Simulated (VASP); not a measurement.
Calculation: PBE GGA, VASP's PBE PAW potentials (set 64) (plane waves; VASP).

VASP input:

### POSCAR
```
C32Si31
1
    8.7583314357     0.0000000000     0.0000000000
    0.0000000000     8.7583314357     0.0000000000
    0.0000000000     0.0000000000     8.7583314357
Si C
31 32
Direct
  0.4999156059   0.0003084956   0.0002755320
  0.7505822060   0.2496714892   0.0006268163
  0.7503571998   0.0004456424   0.2499571793
  0.9999538136   0.9999045139   0.0003576284
  0.2493537436   0.2496119154   0.0000254396
  0.5000341894   0.5002124115   0.0002683719
  0.7501363890   0.7503500834   0.0000889247
  0.2499419126   0.0004203270   0.2502631062
  0.4980828931   0.2499757600   0.2502846792
  0.7513523442   0.5013722138   0.2489445655
  0.5000776099   0.0003579724   0.5002376546
  0.7501044602   0.2500521492   0.5022758234
  0.7499763735   0.0002438044   0.7502333873
  0.9998386209   0.4982845357   0.0002995176
  0.2497218455   0.7504355522   0.0002973629
  0.9997392743   0.2497064096   0.2497721729
  0.2494430199   0.4961309134   0.2497283626
  0.5036160965   0.7504183339   0.2493406440
  0.9999417049   0.0003419627   0.5003779946
  0.2497652122   0.2499259285   0.4983930278
  0.7506433818   0.7501044288   0.4964802039
  0.2496673463   0.0004139483   0.7506103231
  0.5019135954   0.2499154398   0.7505157123
  0.7504536122   0.4959998454   0.7507058485
  0.0000214281   0.7503858244   0.2500827962
  0.0000069869   0.5002266463   0.5002333510
  0.2490791859   0.7502765757   0.5038328828
  0.0002975474   0.2495670840   0.7509722225
  0.2485073294   0.5012259941   0.7517984055
  0.4963096144   0.7500365742   0.7509809363
  0.9998412967   0.7502749167   0.7503860416
  0.6255378107   0.1238997722   0.1248490492
  0.8759807955   0.3741429293   0.1243557547
  0.8754090586   0.1239679665   0.3748080742
  0.1248414445   0.1243111333   0.1254776918
  0.3744873635   0.3736742230   0.1249934638
  0.6255678623   0.6245582538   0.1245822984
  0.8748143920   0.8746101644   0.1254053828
  0.3747721648   0.1241649031   0.3753735403
  0.6392829741   0.3619653980   0.3610336716
  0.8757119010   0.6245011741   0.3746800777
  0.6249369157   0.1242091915   0.6255488873
  0.8753851313   0.3736226026   0.6258433930
  0.8748017487   0.1241870131   0.8754941803
  0.1241832720   0.6259147385   0.1246919114
  0.3738781146   0.8754076503   0.1248196194
  0.1244447006   0.3738058016   0.3750587239
  0.3595948046   0.6403199831   0.3598198765
  0.6253781326   0.8749633754   0.3748406017
  0.1243228322   0.1239291656   0.6260367904
  0.3604208950   0.3617270415   0.6399581052
  0.6399754902   0.6397096841   0.6402879839
  0.8752559417   0.8751357748   0.6261710879
  0.3742982825   0.1239361815   0.8759889340
  0.6252478153   0.3737297108   0.8759395397
  0.8753230544   0.6257280937   0.8758800057
  0.1242665762   0.8754147726   0.3744393043
  0.1241371999   0.6244244493   0.6261183814
  0.3743762809   0.8747318998   0.6258877962
  0.1237076539   0.3741381549   0.8766380620
  0.3741208145   0.6244038347   0.8762865009
  0.6256286356   0.8751495458   0.8758222346
  0.1247471013   0.8746647253   0.8754081611
```

**KPOINTS**
```
Automatic mesh
0
Gamma
1 1 1
0 0 0
```

### INCAR
```
! general
SYSTEM      =  C32Si31
PREC        =  Normal
ENCUT       =  400
LREAL       =  Auto
LASPH       =  .True.
ISYM        =  0
NELECT      =  250.0

! electronic loop
EDIFF       =  1E-6
NELM        =  100
NELMIN      =  4
ALGO        =  Fast

! smearing
ISMEAR      =  0
SIGMA       =  0.05

! functional
GGA         =  PE

! spin
ISPIN       =  2
MAGMOM      =  63*0.0317
NUPDOWN     =  2

! output
LWAVE       =  .True.
LCHARG      =  .False.
LORBIT      =  11

! other
LHYPERFINE  =  .True.
```

POTCAR, in this order: Si C (PBE.64 set). Program: vasp_gam. Read from the step before: WAVECAR.

Output of the run:

File OSZICAR:
```
       N       E                     dE             d eps       ncg     rms          rms(c)
DAV:   1    -0.481563298487E+03   -0.48156E+03   -0.18207E-05   680   0.863E-03    0.110E-02
RMM:   2    -0.481563297537E+03    0.94982E-06   -0.12503E-05   617   0.593E-03    0.138E-02
RMM:   3    -0.481563296395E+03    0.11420E-05   -0.33008E-06   503   0.379E-03    0.232E-03
RMM:   4    -0.481563296404E+03   -0.85893E-08   -0.65733E-07   431   0.157E-03
   1 F= -.48156330E+03 E0= -.48155004E+03  d E =-.265089E-01  mag=     2.0000
```

File OUTCAR:
```
------------------------ aborting loop because EDIFF is reached ----------------------------------------
  FORCE on cell =-STRESS in cart. coord.  units (eV):
  Direction    XX          YY          ZZ          XY          YZ          ZX
  --------------------------------------------------------------------------------------
  Total      -21.2019742    -23.0262600    -21.2125247     -0.5893521      0.4641035     -0.5892982
  in kB      -50.5618269    -54.9123283    -50.5869873     -1.4054690      1.1067800     -1.4053405
  external PRESSURE =     -52.0203808 kB  Pullay stress =       0.0000000 kB
  volume of cell :      671.84
      direct lattice vectors                 reciprocal lattice vectors
     8.758331436  0.000000000  0.000000000     0.114176999  0.000000000  0.000000000
     0.000000000  8.758331436  0.000000000     0.000000000  0.114176999  0.000000000
     0.000000000  0.000000000  8.758331436     0.000000000  0.000000000  0.114176999
 POSITION                                       TOTAL-FORCE (eV/Angst)
 -----------------------------------------------------------------------------------
      4.37843      0.00270      0.00241        -0.003035      0.005489     -0.008117
      6.57385      2.18671      0.00549         0.000564     -0.004796     -0.007492
      6.57188      0.00390      2.18921         0.002374      0.000489     -0.009356
      8.75793      8.75750      0.00313        -0.000050     -0.000376     -0.009732
      2.18392      2.18618      0.00022         0.003316      0.000926     -0.002724
      4.37947      4.38103      0.00235         0.004534     -0.004739      0.002519
      6.56994      6.57181      0.00078         0.001878      0.000590      0.017738
      2.18907      0.00368      2.19189         0.001068     -0.004714     -0.010035
      4.36238      2.18937      2.19208         0.000795      0.000851     -0.015924
      6.58059      4.39118      2.18034        -0.005838      0.002641     -0.007303
      4.37985      0.00314      4.38125        -0.002169      0.001222     -0.005195
      6.56966      2.19004      4.39910        -0.000709     -0.010359     -0.009277
      6.56854      0.00214      6.57079         0.005689      0.000872      0.008993
      8.75692      4.36414      0.00262         0.006763     -0.003125      0.000910
      2.18715      6.57256      0.00260         0.001897     -0.000195     -0.011539
      8.75605      2.18701      2.18759        -0.003258      0.000304     -0.008874
      2.18470      4.34528      2.18720        -0.003614     -0.000606     -0.010655
      4.41084      6.57241      2.18381         0.005268     -0.002825     -0.003531
      8.75782      0.00300      4.38248        -0.007147     -0.000226      0.006287
      2.18753      2.18893      4.36509         0.003639     -0.005585      0.012947
      6.57438      6.56966      4.34834         0.006762      0.009593      0.008137
      2.18667      0.00363      6.57409        -0.009020     -0.001824      0.012608
      4.39593      2.18884      6.57327        -0.005524     -0.007387      0.010653
      6.57272      4.34413      6.57493        -0.004623     -0.004238      0.009622
      0.00019      6.57213      2.19031        -0.009823      0.002549     -0.010830
      0.00006      4.38115      4.38121         0.004150     -0.007215     -0.002823
      2.18152      6.57117      4.41274         0.006734      0.004431      0.007322
      0.00261      2.18579      6.57726        -0.002634     -0.001351      0.001752
      2.17651      4.38990      6.58450         0.001510      0.004552     -0.001395
      4.34684      6.56907      6.57734        -0.006941      0.004871      0.006621
      8.75694      6.57116      6.57213         0.013511      0.014344      0.006657
      5.47867      1.08516      1.09347        -0.008033      0.007421      0.009178
      7.67213      3.27687      1.08915        -0.006991      0.011998      0.005503
      7.66712      1.08575      3.28269        -0.000039      0.005523      0.001055
      1.09340      1.08876      1.09898        -0.009142     -0.005337     -0.006513
      3.27988      3.27276      1.09473        -0.002347     -0.000710      0.010735
      5.47893      5.47009      1.09113         0.001254     -0.002088      0.010273
      7.66191      7.66013      1.09834         0.011292     -0.002436     -0.009046
      3.28238      1.08748      3.28765        -0.001870      0.007325      0.013100
      5.59905      3.17021      3.16205        -0.003821     -0.009721      0.010020
      7.66978      5.46959      3.28157        -0.007850     -0.002365      0.003789
      5.47340      1.08787      5.47876        -0.003985      0.003718     -0.003084
      7.66691      3.27231      5.48134        -0.007871      0.007623     -0.001114
      7.66180      1.08767      7.66787         0.008692      0.000479     -0.001936
      1.08764      5.48197      1.09209         0.005067     -0.014662      0.013472
      3.27455      7.66711      1.09321         0.010176     -0.010453      0.000727
      1.08993      3.27392      3.28489        -0.001446      0.002337      0.010530
      3.14945      5.60813      3.15142        -0.006664     -0.001106      0.000231
      5.47727      7.66322      3.28298        -0.002641     -0.017535      0.001667
      1.08886      1.08541      5.48304        -0.000574     -0.003077     -0.009519
      3.15669      3.16813      5.60497         0.008456     -0.009835     -0.023330
      5.60512      5.60279      5.60785         0.012944      0.021972      0.005663
      7.66578      7.66473      5.48421         0.006783      0.002389     -0.001725
      3.27823      1.08547      7.67220        -0.001379     -0.001952     -0.005149
      5.47613      3.27325      7.67177        -0.007941      0.003772     -0.005939
      7.66637      5.48033      7.67125         0.010040      0.002494      0.002015
      1.08837      7.66717      3.27946         0.002155     -0.014521      0.015683
      1.08723      5.46892      5.48375         0.005233      0.006191     -0.004954
      3.27891      7.66119      5.48173        -0.010929     -0.010319      0.003129
      1.08347      3.27683      7.67789        -0.001024      0.019427     -0.008545
      3.27667      5.46874      7.67481         0.000477      0.008184     -0.019924
      5.47946      7.66485      7.67074         0.001700      0.005400      0.001948
      1.09258      7.66060      7.66711        -0.005785     -0.004297      0.004097
 -----------------------------------------------------------------------------------
    total drift:                               -0.014576     -0.129221      0.013593
  FREE ENERGIE OF THE ION-ELECTRON SYSTEM (eV)
  ---------------------------------------------------
  free  energy   TOTEN  =      -481.5632964037 eV

  energy  without entropy=     -481.5367874552  energy(sigma->0) =     -481.55004193

 total charge

# of ion       s       p       d       tot
------------------------------------------
    1        0.705   0.956   0.000   1.661
    2        0.697   0.959   0.000   1.656
    3        0.697   0.961   0.000   1.658
    4        0.696   0.958   0.000   1.655
    5        0.697   0.959   0.000   1.656
    6        0.696   0.953   0.000   1.650
    7        0.698   0.961   0.000   1.659
    8        0.698   0.960   0.000   1.658
    9        0.699   0.965   0.000   1.663
   10        0.698   0.971   0.000   1.669
   11        0.696   0.953   0.000   1.650
   12        0.699   0.965   0.000   1.664
   13        0.697   0.960   0.000   1.657
   14        0.705   0.959   0.000   1.663
   15        0.698   0.961   0.000   1.659
   16        0.697   0.959   0.000   1.656
   17        0.700   0.965   0.000   1.665
   18        0.699   0.968   0.000   1.667
   19        0.705   0.956   0.000   1.660
   20        0.699   0.965   0.000   1.663
   21        0.699   0.967   0.000   1.666
...
```
(Selected blocks of OUTCAR.)

At this cut-off the stress carries a Pulay error, which pulls relaxed volumes low. The cell is charged, with a uniform compensating background.  The supercell is sampled at Γ alone, which is coarse: total energies, pressure and levels can be off, energies of defects by several tenths of an eV.

The cell is a supercell with a defect, built from SiC (zinc blende): vac_Si, charge +2. NUPDOWN holds the total moment at 2 μB. The highest filled spin-up level (8.04 eV) lies above the lowest empty spin-down level (7.52 eV), so this need not be the ground state: a state of lower moment may lie lower in energy.
